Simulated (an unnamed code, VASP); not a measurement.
# Si7Ge17 (generalised stacking fault on (111) (glide set) of a Ge-Si solid solution): VASP beside the unnamed code

Aim: how closely do two programs agree when they are given the same cell, functional and k mesh? The cell is taken from a series of runs on this material, whose earlier steps may have relaxed, scaled, displaced or heated it; both programs get it as it stands.

Program: the unnamed code. Level of theory: plane waves, with VASP 6.6.1 beside it; r2SCAN. Results are calculated unless marked as measured.

**1. Set-up**

The cell holds 72 atoms: 51 Ge and 21 Si. Its edges and angles: a = 6.849 Å, b = 11.862 Å, c = 19.704 Å, α = 90.0°, β = 83.3°, γ = 90.0°. As first built, before any earlier steps moved the atoms or strained the cell (in the runner's words): diamond-structure Ge (a = 5.5919 A), cell with z along [111], 1 x 3 x 2 periods; the third cell vector is tilted by 0.333 of 1/2[11-2] and lengthened by 0.2 A, so the cell holds one fault (glide set); displaced by a Gaussian of 0.01 A; 21 of 72 Ge sites given to Si at random (lattice constant by Vegard's rule between Ge and Si). The structure's axis is c.

**2. The unnamed code: single point, r2SCAN**

The unnamed code runs on its default PAW (the set named soft_2) files.

A single point takes one fixed geometry, so differences don't come from the geometry; what else differs is listed under the comparison.

Input file input.yaml:

```yaml
crystal:
  lattice:
    - [6.84865, 0.0, 0.0]
    - [0.0, 11.86221, 0.0]
    - [2.28286, 0.0, 19.57091]
  atoms:
    - { symbol: Ge, position: [0.49154, 0.16762, 0.0209] }
    - { symbol: Ge, position: [0.44994, 0.16677, 0.14499] }
    - { symbol: Ge, position: [0.77068, 0.16683, 0.18546] }
    - { symbol: Si, position: [0.72874, 0.16645, 0.30862] }
    - { symbol: Si, position: [0.99378, 0.00021, 0.02095] }
    - { symbol: Ge, position: [0.95191, 0.99899, 0.14373] }
    - { symbol: Si, position: [0.26931, 0.9999, 0.18511] }
    - { symbol: Ge, position: [0.22748, 0.00087, 0.31042] }
    - { symbol: Ge, position: [0.5496, 0.00085, 0.35052] }
    - { symbol: Si, position: [0.50766, 0.00022, 0.47445] }
    - { symbol: Si, position: [0.49338, 0.50021, 0.02067] }
    - { symbol: Si, position: [0.45471, 0.49971, 0.14401] }
    - { symbol: Ge, position: [0.77013, 0.50021, 0.18627] }
    - { symbol: Ge, position: [0.72915, 0.49976, 0.30857] }
    - { symbol: Si, position: [0.99338, 0.3347, 0.02084] }
    - { symbol: Ge, position: [0.95083, 0.33449, 0.14516] }
    - { symbol: Ge, position: [0.27116, 0.33224, 0.186] }
    - { symbol: Si, position: [0.22919, 0.33256, 0.30957] }
    - { symbol: Ge, position: [0.5498, 0.33365, 0.35017] }
    - { symbol: Si, position: [0.50733, 0.33388, 0.47416] }
    - { symbol: Ge, position: [0.04752, 0.16623, 0.35066] }
    - { symbol: Ge, position: [0.00682, 0.16713, 0.47498] }
    - { symbol: Si, position: [0.3279, 0.1674, 0.51569] }
    - { symbol: Si, position: [0.28961, 0.16727, 0.63986] }
    - { symbol: Ge, position: [0.60635, 0.16585, 0.68014] }
    - { symbol: Si, position: [0.56548, 0.16518, 0.80394] }
    - { symbol: Ge, position: [0.82726, 0.00054, 0.51573] }
    - { symbol: Ge, position: [0.78397, 0.0006, 0.63968] }
    - { symbol: Si, position: [0.10457, 0.99973, 0.68087] }
    - { symbol: Ge, position: [0.06623, 0.99954, 0.80449] }
    - { symbol: Ge, position: [0.38442, 0.00194, 0.84568] }
    - { symbol: Si, position: [0.34405, 0.99883, 0.96892] }
    - { symbol: Ge, position: [0.49285, 0.83278, 0.0208] }
    - { symbol: Si, position: [0.4531, 0.83254, 0.14464] }
    - { symbol: Ge, position: [0.77081, 0.83283, 0.18601] }
    - { symbol: Ge, position: [0.73245, 0.83216, 0.30854] }
    - { symbol: Ge, position: [0.9964, 0.66635, 0.02112] }
    - { symbol: Ge, position: [0.95238, 0.66772, 0.14416] }
    - { symbol: Ge, position: [0.27056, 0.6677, 0.18586] }
    - { symbol: Ge, position: [0.23161, 0.66774, 0.30956] }
    - { symbol: Ge, position: [0.54962, 0.66586, 0.35072] }
    - { symbol: Ge, position: [0.51077, 0.66727, 0.47475] }
    - { symbol: Ge, position: [0.04712, 0.50185, 0.35025] }
    - { symbol: Ge, position: [0.00565, 0.49947, 0.47455] }
    - { symbol: Ge, position: [0.33008, 0.50011, 0.51615] }
    - { symbol: Ge, position: [0.28396, 0.50034, 0.63859] }
    - { symbol: Ge, position: [0.60685, 0.49929, 0.68116] }
    - { symbol: Ge, position: [0.56479, 0.50134, 0.80385] }
    - { symbol: Si, position: [0.82819, 0.33334, 0.51632] }
    - { symbol: Si, position: [0.78717, 0.33322, 0.63928] }
    - { symbol: Ge, position: [0.10658, 0.33457, 0.67984] }
    - { symbol: Ge, position: [0.06267, 0.33329, 0.80468] }
    - { symbol: Ge, position: [0.38554, 0.33334, 0.84557] }
    - { symbol: Ge, position: [0.34237, 0.3334, 0.96947] }
    - { symbol: Ge, position: [0.88442, 0.16743, 0.8461] }
    - { symbol: Ge, position: [0.84545, 0.16669, 0.96899] }
    - { symbol: Ge, position: [0.04885, 0.83276, 0.34939] }
    - { symbol: Ge, position: [0.00695, 0.83322, 0.47452] }
    - { symbol: Ge, position: [0.32646, 0.83287, 0.51494] }
    - { symbol: Ge, position: [0.28481, 0.83405, 0.63959] }
    - { symbol: Ge, position: [0.60801, 0.83473, 0.68029] }
    - { symbol: Ge, position: [0.56556, 0.83299, 0.80497] }
    - { symbol: Ge, position: [0.82708, 0.66637, 0.51505] }
    - { symbol: Ge, position: [0.78659, 0.66774, 0.63969] }
    - { symbol: Ge, position: [0.10627, 0.66596, 0.68025] }
    - { symbol: Ge, position: [0.06592, 0.66689, 0.80435] }
    - { symbol: Ge, position: [0.38477, 0.66607, 0.84572] }
    - { symbol: Si, position: [0.3444, 0.66567, 0.96911] }
    - { symbol: Si, position: [0.88323, 0.4992, 0.8467] }
    - { symbol: Si, position: [0.84538, 0.50099, 0.96973] }
    - { symbol: Ge, position: [0.88568, 0.83368, 0.84522] }
    - { symbol: Si, position: [0.84289, 0.83374, 0.969] }
kpoints:
  mp_grid: { grid: [2, 1, 1] }
hamiltonian:
  xc: r2scan
scf:
  occupations: { method: gaussian, width: 0.05 }
output:
  forces: true
  stress: true
  populations: intrinsic
  dos:
    method: { smearing: { sigma: 0.1 } }
    de: 0.1
    projected: { site_lists: { Ge: [Ge], Si: [Si] } }
  eigenvalues: true
  write_density: true
  write_potential: true
  volumetric_format: npy
```

Started as:

```console
$ dft run input.yaml --threads 8 --pin off --max-ram 15872MiB --backend cpu --events-out ev --progress --plain --runs-dir out
```

Numbers of over 12 decimals in the logs are rounded to 6 here.

Log:

```text
Engine: dft, aarch64-unknown-linux-gnu
Pseudopotentials: kind: paw
Pseudopotential: Ge, paw, valence charge 14, recommended cutoff 500 eV (meta_gga), Ge.paw
Pseudopotential: Si, paw, valence charge 4, recommended cutoff 500 eV (meta_gga), Si.paw
Functional definition: r2SCAN
  parameter k0 = 0.174
  parameter k1 = 0.065
  parameter a1 = 4.9479
  exchange = r2scan_x(k0 = k0, k1 = k1, a1 = a1)
  correlation = r2scan_c
Crystal: 72 atoms, lattice volume = 1589.943 Å³
Basis set: ecut = 500 eV, 40297 PW (Γ), exchange–correlation on 200×360×576 points (64 copies of the dense FFT grid, shifted against one another)
Bands: 479, of which v1, the nominal top of the filled ones, is band 399 counted from 1 (398 counted from 0)
Symmetry: 1 space group operations
Space group: P1 (ITA 1), of the structure as read, at distance tolerance 1.2e-4 Å
k-points: 2
Non-local potential: Ge, projectors of the file, l = 0: 2, l = 1: 2, l = 2: 3, l = 3: 1
Non-local potential: Si, projectors of the file, l = 0: 2, l = 1: 2, l = 2: 2
PAW form: soft (Blöchl's): semilocal exchange-correlation on the pseudo side does not see the compensation charge
PAW frozen core: Ge, regenerated for the run's functional (the file was generated under x = pbe(κ = 0.804, μ = 0.219515), c = pbe(β = 0.066725))
PAW frozen core: Si, regenerated for the run's functional (the file was generated under x = pbe(κ = 0.804, μ = 0.219515), c = pbe(β = 0.066725))
PAW one-centre angular grid: Ge, 590 points (default); XC on 160 Gauss nodes
PAW one-centre angular grid: Si, 302 points (default); XC on 160 Gauss nodes
Initial density: superposition of atomic densities (neutral atoms: chi_scale 0, normalization atom), corrected by the library's trained network
Initial wavefunctions: pseudopotential atomic-orbital guess
Functional: x = r2scan, c = r2scan; τ floored in thin density (d = 2e-4 eV/Å³)
SCF iter   1: F=—  HF=-232860.900217 eV  |F-HF|=—  |Δ(HF+E_count)|=         —  Δρ=7.12e-3  dr2=6.61e-1  dr2_τ=2.33e-1  ethr=1.77e-3  ⟨swp⟩=6.0  Hψ=3540  notcnv=0  defer=7
preconditioner: auto → Resta (q_TF=auto, 2.432 Å⁻¹)  ε∞=2.5  [insulator: Δε(μ)=0.545 eV  Ē_g=21.248 eV  σ=0.050 eV  W_gap=1.00  n_scr=394 (ndim 8)  ℏωp=26.3 eV  f_vac=0.027  D(μ)=0.00/eV (n_scr^D=0)  ε∞_Penn≈2.5]
SCF iter   2: F=—  HF=-232861.284720 eV  |F-HF|=—  |Δ(HF+E_count)|=   3.85e-1  Δρ=2.66e-3  dr2=1.52e-1  dr2_τ=1.18e-3  ethr=8.28e-5  ⟨swp⟩=2.0  Hψ=1921  notcnv=0  defer=139
SCF iter   3: F=—  HF=-232861.278197 eV  |F-HF|=—  |Δ(HF+E_count)|=   6.52e-3  Δρ=1.78e-3  dr2=6.05e-2  dr2_τ=2.38e-4  ethr=1.90e-5  ⟨swp⟩=2.5  Hψ=1324  notcnv=0  defer=139
SCF iter   4: F=—  HF=-232861.284766 eV  |F-HF|=—  |Δ(HF+E_count)|=   6.57e-3  Δρ=1.08e-3  dr2=5.99e-2  dr2_τ=1.08e-4  ethr=7.59e-6  ⟨swp⟩=3.0  Hψ=1638  notcnv=0  defer=139
SCF iter   5: F=—  HF=-232861.278719 eV  |F-HF|=—  |Δ(HF+E_count)|=   6.05e-3  Δρ=2.84e-4  dr2=2.57e-3  dr2_τ=6.99e-6  ethr=7.51e-6  ⟨swp⟩=2.0  Hψ=961  notcnv=0  defer=139
SCF iter   6: F=—  HF=-232861.278513 eV  |F-HF|=—  |Δ(HF+E_count)|=   2.06e-4  Δρ=7.52e-5  dr2=1.87e-4  dr2_τ=9.53e-7  ethr=3.23e-7  ⟨swp⟩=2.0  Hψ=1487  notcnv=0  defer=139
SCF iter   7: F=—  HF=-232861.278492 eV  |F-HF|=—  |Δ(HF+E_count)|=   2.08e-5  Δρ=2.50e-5  dr2=1.98e-5  dr2_τ=1.49e-7  ethr=2.34e-8  ⟨swp⟩=2.5  Hψ=1617  notcnv=0  defer=139
SCF iter   8: F=—  HF=-232861.278396 eV  |F-HF|=—  |Δ(HF+E_count)|=   9.63e-5  Δρ=1.07e-5  dr2=1.06e-5  dr2_τ=2.66e-8  ethr=2.49e-9  ⟨swp⟩=2.0  Hψ=1080  notcnv=0  defer=139
SCF iter   9: F=—  HF=-232861.278396 eV  |F-HF|=—  |Δ(HF+E_count)|=   4.10e-7  Δρ=5.02e-6  dr2=2.34e-6  dr2_τ=5.92e-9  ethr=1.33e-9  ⟨swp⟩=2.0  Hψ=984  notcnv=0  defer=139
SCF iter  10: F=—  HF=-232861.278396 eV  |F-HF|=—  |Δ(HF+E_count)|=   2.06e-8  Δρ=2.73e-6  dr2=1.26e-7  dr2_τ=1.18e-9  ethr=2.93e-10  ⟨swp⟩=2.0  Hψ=982  notcnv=0  defer=139
SCF iter  11: F=-232861.278396 eV  HF=-232861.278396 eV  |F-HF|=1.34e-8  |Δ(HF+E_count)|=   8.38e-8  Δρ=9.91e-7  dr2=3.18e-8  dr2_τ=1.59e-10  ethr=1.25e-11  ⟨swp⟩=14.0  Hψ=6763  notcnv=0
SCF 1 converged in 11 iterations: F = -232861.278396 eV  dr2 = 3.18e-8
  greatest PAW one-centre occupation: 0.998 electrons in one spin orbital (limit 2), on the Ge atom at site 60 (counted from 0), in its partial waves of l = 2
SCF converged after 11 iterations
Free energy (F): -232861.278396 eV
Harris-Foulkes:  -232861.278396 eV  (|F-HF|=1.34e-8)
Internal energy: -232861.278396 eV  (E = F + TS)
E sigma→0 (E₀):  -232861.278396 eV
Fermi energy:    8.243272 eV
--- Per-component energies (eV) ---
  E_band       = -8321.166459
  E_kinetic    = 6510.817333
  E_local      = -146064.912074  (includes V_loc(G=0)·N_el)
  E_nonlocal   = 21957.570764
  E_hartree    = 65121.969364
  E_xc         = -4602.026443
  E_vxc        = -4502.232150  (∫ρ·V_xc dr)
  E_paw        = -114669.878919  (= ΣΔE_a)
  E_vpaw       = -16700.713768  (= ΣTr[D̂ρ^β])
[...]
k-point 1: bands = [... 395 lower, 6.5571, 6.5667, 7.0290, 7.0506, 8.8337, 8.8794, 8.9113, 8.9403, ... 76 higher]
--- intrinsic populations: 72 sites ---
  site symbol       q [e]
     0     Ge     14.0359
     1     Ge     14.0131
     2     Ge     14.0120
     3     Si      3.9008
     4     Si      3.9704
     5     Ge     14.0446
     6     Si      3.9270
     7     Ge     14.0212
     8     Ge     14.0526
     9     Si      3.9305
    10     Si      4.0037
    11     Si      3.9273
    12     Ge     14.0139
    13     Ge     13.9924
    14     Si      3.9487
    15     Ge     14.0154
    16     Ge     14.0426
    17     Si      3.9055
    18     Ge     14.0787
    19     Si      3.9543
    20     Ge     14.0481
    21     Ge     14.0454
    22     Si      3.9834
    23     Si      3.9543
[...]
64     Ge     13.9977
    65     Ge     14.0146
    66     Ge     14.0175
    67     Si      3.9419
    68     Si      3.9279
    69     Si      4.0028
    70     Ge     14.0162
    71     Si      3.9546
  spilling = -0.000000 (of n_electrons = 798.000000)
```

Wall time 75 s (8 threads of Arm Neoverse V2, shared host); peak memory 10 GiB.

In the SCF lines HF is the Harris–Foulkes energy and dr2 the Hartree energy of the density residual, in eV; the loop may stop once dr2 is under the threshold and the program's other checks hold. Hψ counts applications of the Hamiltonian.

[end of part 1 of 2]

[Lines on the potential files, build, host, timing and source positions are cut from VASP's logs without a mark.]

[Logs are printed without paths, hosts, clocks, repeated set-up lines and the standing remarks that a program may print on its own settings, such as how far it seeks lower states.]

[Hosts, paths, dates, database ids (printed as entryN), source tags and the programs' standing remarks are cut or masked in the printed files.]

[VASP runs that did not converge can be left out without a line of their own.]
